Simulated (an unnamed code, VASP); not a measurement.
# Te2Mo in two plane-wave programs, part 2 of 2

One calculation is typed for both programs; each brings its own data sets. How far apart do they land? The cell is taken from a series of runs on this material, whose earlier steps may have relaxed, scaled, displaced or heated it; both programs get it as it stands.

VASP 6.6.1 and the unnamed code.

So far: The starting structure; the unnamed code: zone-centre phonons, PBEsol.

## (3) VASP: zone-centre phonons, PBEsol

Level of this step: PBEsol, no spin polarisation; plane waves and PAW (Mo_sv, Te) (VASP).

The same cell, functional, mesh and smearing now go to VASP, with its own data sets.

Lines of VASP's logs that name or quote its potential files are left out.

INCAR reads:

```
SYSTEM = Te2Mo
PREC = Accurate
ENCUT = 500
EDIFF = 1E-08
NELM = 120
ISMEAR = 1
SIGMA = 0.2
LREAL = .FALSE.
ALGO = Normal
GGA = PS
NBANDS = 19
LASPH = .TRUE.
LORBIT = 11
LWAVE = .FALSE.
LCHARG = .FALSE.
ISIF = 2
IBRION = 8
GGA_COMPAT = .FALSE.
NELMDL = -8
KPAR = 2
```

POSCAR reads:

```
Te2Mo
1.0
    3.4296028271      0.0000000000      0.0000000000
   -1.7148014135      2.9701231731      0.0000000000
    0.0000000000      0.0000000000     30.4240000000
Mo Te
1 2
Direct
    0.0000000000      0.0000000000      0.3286878780
    0.3333333333      0.6666666667      0.3899785126
    0.6666666667      0.3333333333      0.2673972434
```

KPOINTS reads:

```
Automatic mesh
0
Gamma
15 15 1
0 0 0
```

PAW data sets: Mo_sv and Te (PBE family, release 64).

Started as:

```
$ mpirun -np 2 vasp_std
```

Numbers of over 12 decimals in the logs are rounded to 6 here.

The program printed:

```text
[banner, memory and clock lines left out]
running    2 mpi-ranks, on    1 nodes
 distrk:  each k-point on    1 cores,    2 groups
 distr:  one band on    1 cores,    1 groups

 POSCAR found type information on POSCAR MoTe
 POSCAR found :  2 types and       3 ions
|                                                                             |
|               ----> ADVICE to this user running VASP <----                  |
|                                                                             |
|     You enforced a specific xc type in the INCAR file but a different       |
|     [... a line on the potential file left out ...]
|     I HOPE YOU KNOW WHAT YOU ARE DOING!                                     |
|                                                                             |

 LDA part: xc-table for (Slater+PW92), standard interpolation
 POSCAR, INCAR and KPOINTS ok, starting setup
 FFT: planning ... GRIDC
 FFT: planning ... GRID_SOFT
 FFT: planning ... GRID
 WAVECAR not read
 entering main loop
       N       E                     dE             d eps       ncg     rms          rms(c)
DAV:   1     0.131171117280E+03    0.13117E+03   -0.12071E+04  1458   0.972E+02
DAV:   2    -0.952949242334E+01   -0.14070E+03   -0.13834E+03  1476   0.194E+02
DAV:   3    -0.196160154826E+02   -0.10087E+02   -0.99986E+01  1396   0.465E+01
DAV:   4    -0.198560473695E+02   -0.24003E+00   -0.23937E+00  1531   0.720E+00
DAV:   5    -0.198589610195E+02   -0.29136E-02   -0.29118E-02  1438   0.835E-01
DAV:   6    -0.198590267726E+02   -0.65753E-04   -0.65752E-04  1547   0.106E-01
DAV:   7    -0.198590277503E+02   -0.97771E-06   -0.97747E-06  1442   0.125E-02
DAV:   8    -0.198590277769E+02   -0.26532E-07   -0.26403E-07  1542   0.164E-03    0.164E+01
DAV:   9    -0.193788038914E+02    0.48022E+00   -0.40344E+00  1074   0.117E+01    0.614E+00
DAV:  10    -0.194223316347E+02   -0.43528E-01   -0.50317E+00  1093   0.996E+00    0.451E+00
DAV:  11    -0.191125192271E+02    0.30981E+00   -0.17375E+00  1064   0.635E+00    0.151E+00
DAV:  12    -0.191176177573E+02   -0.50985E-02   -0.10169E-01  1242   0.169E+00    0.935E-01
DAV:  13    -0.191097477436E+02    0.78700E-02   -0.49416E-02  1124   0.128E+00    0.189E-01
DAV:  14    -0.191096873098E+02    0.60434E-04   -0.14626E-03  1225   0.227E-01    0.123E-01
[...]
DAV:  24    -0.191104299290E+02   -0.62209E-05   -0.19238E-07  1254   0.159E-03    0.151E-03
DAV:  25    -0.191104325258E+02   -0.25968E-05   -0.38757E-08  1107   0.486E-04    0.884E-04
DAV:  26    -0.191104342084E+02   -0.16826E-05   -0.14437E-08   973   0.345E-04    0.416E-04
DAV:  27    -0.191104351038E+02   -0.89542E-06   -0.12117E-08  1089   0.468E-04    0.342E-04
DAV:  28    -0.191104353045E+02   -0.20070E-06    0.15257E-09   911   0.120E-04    0.244E-04
DAV:  29    -0.191104353852E+02   -0.80720E-07    0.20615E-09   862   0.114E-04    0.505E-05
DAV:  30    -0.191104354044E+02   -0.19121E-07    0.26371E-09   791   0.588E-05    0.240E-05
DAV:  31    -0.191104354127E+02   -0.83191E-08    0.27633E-09   734   0.217E-05
   1 F= -.19110435E+02 E0= -.19111867E+02  d E =0.429617E-02
 Linear response reoptimize wavefunctions to high precision
DAV:   1    -0.191104354147E+02   -0.20318E-08    0.27886E-09   833   0.101E-05
DAV:   2    -0.191104354147E+02    0.14552E-10    0.28058E-09   677   0.406E-06
DAV:   3    -0.191104354147E+02   -0.40018E-10    0.27938E-09   638   0.210E-06
 Linear response DOF=           4
 Linear response progress:
  Degree of freedom:   1/  4
       N       E                     dE             d eps       ncg     rms          rms(c)
RMM:   1    -0.778239762185E+00   -0.77824E+00    0.41825E+00  2606   0.212E+01
RMM:   2    -0.576473777438E+00    0.20177E+00   -0.31008E-01  3692   0.379E+00    0.113E-01
RMM:   3    -0.577133521595E+00   -0.65974E-03   -0.55563E-03  4786   0.496E-01    0.580E-02
RMM:   4    -0.576480933730E+00    0.65259E-03   -0.44527E-04  5386   0.135E-01    0.234E-02
RMM:   5    -0.576301097894E+00    0.17984E-03   -0.75890E-05  5500   0.449E-02    0.457E-03
RMM:   6    -0.576344000778E+00   -0.42903E-04   -0.65596E-06  5274   0.161E-02    0.200E-03
RMM:   7    -0.576354296806E+00   -0.10296E-04   -0.36635E-06  5501   0.719E-03    0.120E-03
RMM:   8    -0.576370183902E+00   -0.15887E-04   -0.13734E-06  4986   0.394E-03    0.636E-04
RMM:   9    -0.576374495308E+00   -0.43114E-05   -0.10214E-06  5291   0.196E-03    0.853E-05
RMM:  10    -0.576374549811E+00   -0.54504E-07   -0.49318E-07  5794   0.103E-03    0.848E-05
RMM:  11    -0.576375548595E+00   -0.99878E-06   -0.37973E-07  5530   0.597E-04    0.408E-05
RMM:  12    -0.576376370862E+00   -0.82227E-06   -0.98340E-08  5449   0.366E-04    0.133E-05
RMM:  13    -0.576376655260E+00   -0.28440E-06   -0.88450E-08  5885   0.205E-04    0.718E-06
RMM:  14    -0.576376871129E+00   -0.21587E-06   -0.22558E-08  5626   0.125E-04    0.210E-06
RMM:  15    -0.576376936949E+00   -0.65820E-07   -0.68458E-09  5986   0.744E-05    0.195E-06
RMM:  16    -0.576377043319E+00   -0.10637E-06   -0.21175E-08  5439   0.496E-05    0.126E-06
RMM:  17    -0.576377049339E+00   -0.60193E-08    0.17718E-09  5755   0.289E-05    0.674E-07
 first order change of Fermi-energy   0.17759E-03
 force on displaced ion       1 direction 1 :  -8.394   0.000   0.000
 Linear response progress:
  Degree of freedom:   2/  4
       N       E                     dE             d eps       ncg     rms          rms(c)
RMM:   1    -0.921270914501E+00   -0.92127E+00    0.47813E+00  1061   0.218E+01
RMM:   2    -0.728111616857E+00    0.19316E+00   -0.32048E-01  1571   0.365E+00    0.142E-01
RMM:   3    -0.728125592866E+00   -0.13976E-04   -0.53765E-03  1940   0.497E-01    0.806E-02
RMM:   4    -0.727387904847E+00    0.73769E-03   -0.47320E-04  2216   0.142E-01    0.450E-02
RMM:   5    -0.727069673203E+00    0.31823E-03   -0.75789E-05  2070   0.486E-02    0.166E-02
RMM:   6    -0.727057828653E+00    0.11845E-04   -0.23004E-05  2232   0.193E-02    0.609E-03
RMM:   7    -0.727078384657E+00   -0.20556E-04   -0.14171E-05  2005   0.101E-02    0.390E-03
RMM:   8    -0.727087009705E+00   -0.86250E-05   -0.11380E-06  2141   0.415E-03    0.265E-03
RMM:   9    -0.727086291041E+00    0.71866E-06    0.18577E-06  2400   0.148E-03    0.314E-03
RMM:  10    -0.727088254736E+00   -0.19637E-05    0.96858E-07  1998   0.915E-04    0.185E-03
RMM:  11    -0.727089837269E+00   -0.15825E-05   -0.31512E-07  2080   0.612E-04    0.863E-04
RMM:  12    -0.727090939935E+00   -0.11027E-05    0.21108E-07  2221   0.348E-04    0.557E-04
RMM:  13    -0.727092380708E+00   -0.14408E-05   -0.71853E-08  2137   0.316E-04    0.978E-05
RMM:  14    -0.727092752364E+00   -0.37166E-06   -0.37334E-08  2358   0.183E-04    0.105E-04
RMM:  15    -0.727092775286E+00   -0.22922E-07   -0.40954E-08  2197   0.107E-04    0.142E-04
RMM:  16    -0.727092718672E+00    0.56614E-07   -0.17984E-08  2046   0.662E-05    0.115E-04
RMM:  17    -0.727092525471E+00    0.19320E-06    0.19440E-08  1989   0.409E-05    0.352E-05
RMM:  18    -0.727092504898E+00    0.20572E-07   -0.27015E-08  2331   0.182E-05    0.155E-05
RMM:  19    -0.727092475050E+00    0.29848E-07   -0.67968E-09  2235   0.109E-05    0.738E-07
RMM:  20    -0.727092475117E+00   -0.66386E-10   -0.29974E-09  2021   0.620E-06    0.428E-06
 first order change of Fermi-energy  -0.21815E-02
 force on displaced ion       1 direction 3 :   0.000  -0.000 -16.037
 Linear response progress:
  Degree of freedom:   3/  4
       N       E                     dE             d eps       ncg     rms          rms(c)
RMM:   1    -0.391518857635E-01   -0.39152E-01   -0.14161E-02 10593   0.916E-01
RMM:   2    -0.357388777388E-01    0.34130E-02   -0.39731E-03  7324   0.299E-01    0.686E-02
RMM:   3    -0.357976105753E-01   -0.58733E-04   -0.28265E-04  7348   0.731E-02    0.389E-02
RMM:   4    -0.358027616853E-01   -0.51511E-05   -0.23251E-05  7609   0.228E-02    0.240E-02
RMM:   5    -0.358121310141E-01   -0.93693E-05   -0.95914E-06  7210   0.154E-02    0.261E-03
RMM:   6    -0.358059731849E-01    0.61578E-05   -0.58694E-08  7900   0.398E-03    0.819E-04
RMM:   7    -0.358032559123E-01    0.27173E-05    0.76408E-08  7871   0.987E-04    0.576E-04
RMM:   8    -0.358028755685E-01    0.38034E-06   -0.90200E-09  7391   0.385E-04    0.364E-04
RMM:   9    -0.358026960598E-01    0.17951E-06   -0.38372E-09  7233   0.224E-04    0.757E-05
RMM:  10    -0.358026995746E-01   -0.35148E-08   -0.68612E-09  8311   0.693E-05    0.400E-05
 first order change of Fermi-energy   0.14726E-03
 force on displaced ion       2 direction 1 :  -5.071   0.000  -0.001
 Linear response progress:
  Degree of freedom:   4/  4
       N       E                     dE             d eps       ncg     rms          rms(c)
RMM:   1    -0.938832744037E-01   -0.93883E-01    0.20830E-02  2506   0.112E+00
RMM:   2    -0.890792988603E-01    0.48040E-02   -0.63603E-03  1766   0.365E-01    0.195E-01
RMM:   3    -0.890273864368E-01    0.51912E-04   -0.10022E-03  1605   0.173E-01    0.179E-01
RMM:   4    -0.889694424683E-01    0.57944E-04   -0.21353E-04  1607   0.838E-02    0.111E-01
RMM:   5    -0.890189999583E-01   -0.49557E-04   -0.12152E-04  1607   0.629E-02    0.934E-02
RMM:   6    -0.889974260507E-01    0.21574E-04   -0.90391E-05  1600   0.573E-02    0.863E-03
RMM:   7    -0.889993305916E-01   -0.19045E-05   -0.86871E-06  1827   0.151E-02    0.825E-03
RMM:   8    -0.889974452497E-01    0.18853E-05   -0.60025E-07  1718   0.435E-03    0.296E-03
RMM:   9    -0.889984088687E-01   -0.96362E-06   -0.99115E-08  1756   0.132E-03    0.274E-03
RMM:  10    -0.890018620486E-01   -0.34532E-05   -0.49088E-08  1633   0.127E-03    0.933E-04
RMM:  11    -0.890019160675E-01   -0.54019E-07    0.65240E-09  1727   0.345E-04    0.330E-04
RMM:  12    -0.890032180749E-01   -0.13020E-05    0.83009E-09  1854   0.325E-04    0.809E-05
RMM:  13    -0.890043290962E-01   -0.11110E-05    0.41310E-08  1752   0.236E-04    0.358E-04
RMM:  14    -0.890047657498E-01   -0.43665E-06   -0.28139E-08  1840   0.203E-04    0.430E-05
RMM:  15    -0.890049318941E-01   -0.16614E-06   -0.21955E-08  1863   0.109E-04    0.639E-05
RMM:  16    -0.890049339143E-01   -0.20202E-08   -0.43212E-09  1971   0.743E-05    0.974E-05
 first order change of Fermi-energy  -0.19096E+00
 force on displaced ion       2 direction 3 :   0.000  -0.000 -10.275
 Linear response finished
```

From OUTCAR (step 3):

```text
ion  position               nearest neighbor table
   1  0.000  0.000  0.329-   3 2.72   2 2.72   3 2.72   2 2.72   3 2.72   2 2.72
   2  0.333  0.667  0.390-   1 2.72   1 2.72   1 2.72
   3  0.667  0.333  0.267-   1 2.72   1 2.72   1 2.72

  LATTYP: Found a hexagonal cell.
 ALAT       =     3.4296028271
 C/A-ratio  =     8.8709980525

 Subroutine GETGRP returns: Found 12 space group operations
 (whereof  6 operations were pure point group operations)

The static configuration has the point symmetry C_3v.
 The point group associated with its full space group is D_3d.

 Found     27 irreducible k-points:

   k-points           NKPTS =     27   k-points in BZ     NKDIM =     27   number of bands    NBANDS=     19

   dimension x,y,z NGX =    28 NGY =   28 NGZ =  224
   dimension x,y,z NGXF=    56 NGYF=   56 NGZF=  448

   ENCUT  =  500.0 eV  36.75 Ry    6.06 a.u.   6.25  6.25 55.47*2*pi/ulx,y,z

   NELECT =      26.0000    total number of electrons

 k-points in reciprocal lattice and weights: Automatic mesh
   0.00000000  0.00000000  0.00000000       0.004
   0.06666667  0.00000000  0.00000000       0.027
   0.13333333  0.00000000  0.00000000       0.027
   0.20000000 -0.00000000  0.00000000       0.027
   0.26666667  0.00000000  0.00000000       0.027
   0.33333333  0.00000000  0.00000000       0.027
   0.40000000 -0.00000000  0.00000000       0.027
   0.46666667 -0.00000000  0.00000000       0.027
   0.06666667  0.06666667  0.00000000       0.027
[...]
0.33333333  0.26666667  0.00000000       0.053
   0.33333333  0.33333333  0.00000000       0.009

 average (electrostatic) potential at core
       1 -82.9348       2 -95.7521       3 -95.7521

  Total        0.0416582      0.0416582      0.0932934      0.0000000      0.0000000      0.0000000
  in kB        0.2153658      0.2153658      0.4823109      0.0000000      0.0000000      0.0000000
  external PRESSURE =       0.3043475 kB  Pullay stress =       0.0000000 kB

  energy-cutoff  :      500.00
  volume of cell :      309.91
      direct lattice vectors                 reciprocal lattice vectors
     3.429602827  0.000000000  0.000000000     0.291578953  0.168343187  0.000000000
    -1.714801414  2.970123173  0.000000000     0.000000000  0.336686374  0.000000000
     0.000000000  0.000000000 30.424000000     0.000000000  0.000000000  0.032868788

 POSITION                                       TOTAL-FORCE (eV/Angst)
 -----------------------------------------------------------------------------------
      0.00000      0.00000     10.00000         0.000000      0.000000     -0.000000
     -0.00000      1.98008     11.86471         0.000000     -0.000000      0.027452
      1.71480      0.99004      8.13529        -0.000000     -0.000000     -0.027452
 -----------------------------------------------------------------------------------
    total drift:                                0.000000      0.000000      0.000041

 Eigenvectors and eigenvalues of the dynamical matrix
 ----------------------------------------------------

   1 f  =    7.494752 THz    47.090914 2PiTHz  249.998007 cm-1    30.995789 meV
             X         Y         Z           dx          dy          dz
      0.000000  0.000000 10.000000    -0.000000    0.000000   -0.852821
     -0.000000  1.980082 11.864706     0.000000   -0.000000    0.369253
      1.714801  0.990041  8.135294     0.000000   -0.000000    0.369253

   2 f  =    5.423135 THz    34.074563 2PiTHz  180.896317 cm-1    22.428275 meV
             X         Y         Z           dx          dy          dz
      0.000000  0.000000 10.000000     0.801197    0.291828   -0.000000
     -0.000000  1.980082 11.864706    -0.347096   -0.126426   -0.000000
      1.714801  0.990041  8.135294    -0.347096   -0.126426   -0.000000

   3 f  =    5.423135 THz    34.074563 2PiTHz  180.896317 cm-1    22.428275 meV
             X         Y         Z           dx          dy          dz
      0.000000  0.000000 10.000000     0.291828   -0.801197   -0.000000
     -0.000000  1.980082 11.864706    -0.126426    0.347096   -0.000000
      1.714801  0.990041  8.135294    -0.126426    0.347096    0.000000

   4 f  =    4.903182 THz    30.807601 2PiTHz  163.552548 cm-1    20.277922 meV
             X         Y         Z           dx          dy          dz
      0.000000  0.000000 10.000000     0.000000   -0.000000   -0.000000
     -0.000000  1.980082 11.864706    -0.000000    0.000000    0.707107
      1.714801  0.990041  8.135294     0.000000   -0.000000   -0.707107

   5 f  =    3.376172 THz    21.213116 2PiTHz  112.616984 cm-1    13.962720 meV
             X         Y         Z           dx          dy          dz
      0.000000  0.000000 10.000000    -0.000000    0.000000    0.000000
     -0.000000  1.980082 11.864706    -0.664405   -0.242004    0.000000
      1.714801  0.990041  8.135294     0.664405    0.242004    0.000000

   6 f  =    3.376172 THz    21.213116 2PiTHz  112.616984 cm-1    13.962720 meV
             X         Y         Z           dx          dy          dz
      0.000000  0.000000 10.000000    -0.000000   -0.000000    0.000000
     -0.000000  1.980082 11.864706     0.242004   -0.664405    0.000000
      1.714801  0.990041  8.135294    -0.242004    0.664405   -0.000000

   7 f/i=    0.001859 THz     0.011681 2PiTHz    0.062015 cm-1     0.007689 meV
             X         Y         Z           dx          dy          dz
      0.000000  0.000000 10.000000    -0.522411   -0.002386   -0.000000
     -0.000000  1.980082 11.864706    -0.602937   -0.002754   -0.000000
      1.714801  0.990041  8.135294    -0.602937   -0.002754   -0.000000

   8 f/i=    0.001859 THz     0.011681 2PiTHz    0.062015 cm-1     0.007689 meV
             X         Y         Z           dx          dy          dz
      0.000000  0.000000 10.000000     0.002386   -0.522411    0.000000
     -0.000000  1.980082 11.864706     0.002754   -0.602937    0.000000
      1.714801  0.990041  8.135294     0.002754   -0.602937    0.000000

   9 f/i=    0.004446 THz     0.027936 2PiTHz    0.148309 cm-1     0.018388 meV
             X         Y         Z           dx          dy          dz
      0.000000  0.000000 10.000000    -0.000000    0.000000    0.522203
     -0.000000  1.980082 11.864706    -0.000000    0.000000    0.603036
      1.714801  0.990041  8.135294    -0.000000    0.000000    0.603036

 ELASTIC MODULI CONTR FROM IONIC RELAXATION (kBar)
 Direction    XX          YY          ZZ          XY          YZ          ZX
 --------------------------------------------------------------------------------
 XX        -100.1895    -56.2156   -187.7358     -0.0000     68.5612      0.0000
 YY         -56.2156   -100.1895   -187.7358     -0.0000    -68.5612     -0.0000
 ZZ        -187.7358   -187.7358   -450.6851     -0.0000      0.0000      0.0000
 XY          -0.0000     -0.0000     -0.0000    -21.9869     -0.0000     61.4114
 YZ          68.5612    -68.5612      0.0000     -0.0000   -213.7923     -0.0000
 ZX           0.0000     -0.0000      0.0000     61.4114     -0.0000   -171.5273
 --------------------------------------------------------------------------------
```

This run has no spin polarisation, so a moment on Mo, if there is one, isn't seen.

## (4) Comparison

Known differences besides the potentials themselves: the unnamed code cuts the interaction across the vacuum, VASP repeats the sheet without a dipole correction; the data sets hold 46 valence electrons in the unnamed code (on its PAW soft_1 files) and 26 in VASP; the cutoff is 420 eV in the unnamed code and 500 eV in VASP; the unnamed code makes its cores anew for this functional, VASP keeps those of its PBE data sets. Total energies have different zeros and are not compared.

The two programs side by side:

| quantity | unnamed code | VASP | difference |
| --- | --- | --- | --- |
| optical mode 1 to 2 (cm⁻¹) | 112.6 | 112.6 | -0.02 % |
| optical mode 3 (cm⁻¹) | 163.0 | 163.6 | -0.34 % |
| optical mode 4 to 5 (cm⁻¹) | 180.7 | 180.9 | -0.10 % |
| optical mode 6 (cm⁻¹) | 249.1 | 250.0 | -0.38 % |

Modes are paired by rising frequency, not by their patterns, so a pair may set unlike modes beside each other; they are those without the splitting of longitudinal modes. Where the cell holds vacuum, a pressure given here is an average over it and none of the material.

## (5) Summary of results

```
r.m.s. difference of the optical zone-centre modes, each program's sorted by frequency (zone-centre phonons, PBEsol) : 0.46 cm⁻¹
```

**Reading.** The r.m.s. difference of the optical zone-centre modes, each program's sorted by frequency is 0.46 cm⁻¹ (zone-centre phonons, PBEsol). The data sets hold unlike numbers of valence electrons (46 in the unnamed code and 26 in VASP), so part of the differences may come from the potentials. How closely two codes agree says nothing of how well the functional describes the real material.

[Lines on the potential files, build, host, timing and source positions are cut from VASP's logs without a mark.]

[Logs are printed without paths, hosts, clocks, repeated set-up lines and the standing remarks that a program may print on its own settings, such as how far it seeks lower states.]

[Hosts, paths, dates, database ids (printed as entryN), source tags and the programs' standing remarks are cut or masked in the printed files.]

[VASP runs that did not converge can be left out without a line of their own.]
